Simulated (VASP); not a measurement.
Write the native input for VASP 6.6.1 that does the following.

* Task: single point
* Functional: PBE
* Potentials or basis: VASP PAW PBE potentials, release 64 (Li_sv, Cu)
* Cutoff: 520 eV
* k mesh: 6 × 6 × 6, shifted
* Occupations: methfessel-paxton, width 0.1028 eV
* Spin: no spin polarisation
* Dipole correction: no
* Further INCAR settings: ALGO = Fast; EDIFF = 1e-06; NBANDS = 20

The structure of LiCu2 (a cell with a defect) lies in POSCAR:

```
LiCu2
1.0
   -0.0029630000      2.8656580000      2.8485460000
    2.8446390000      0.0095450000      2.8360390000
    2.8531030000      2.8616150000      0.0010810000
Li Cu
1 2
Direct
    0.4686110000      0.4914090000      0.4884380000
    0.2996260000      0.1041740000      0.2930220000
    0.7675800000      0.6808580000      0.7491800000
```

The cell was built by a generator and needn't be a form met in nature.

One way to write it, as run:

INCAR

```
  PREC = Accurate
  ENCUT = 520
  EDIFF = 1E-6
  ISMEAR = 1
  SIGMA = 0.1028
  LREAL = F
  LASPH = T
  NELM = 80
  ALGO = Fast
  ISIF = 2
  LWAVE = F
  LCHARG = F
  GGA = PE
  NBANDS = 20
```

KPOINTS

```
Automatic mesh
0
Gamma
  6 6 6
  0.5 0.5 0
```

Potentials or basis: VASP PAW PBE potentials, release 64 (Li_sv, Cu).

Command:

```bash
$ cat potpaw_PBE.64/Li_sv/POTCAR potpaw_PBE.64/Cu/POTCAR > POTCAR
$ mpirun -np 1 vasp_std > vasp.out
```

Results of the run:

```yaml
Largest_force: 2.165 eV/Å
Band_gap_on_the_k_mesh: none (metal or under the smearing width)
```

It took 3.6 min on 1 thread of AMD EPYC 7R43 64-Core Processor (Zen 3) (shared host), peak memory 0.18 GiB.
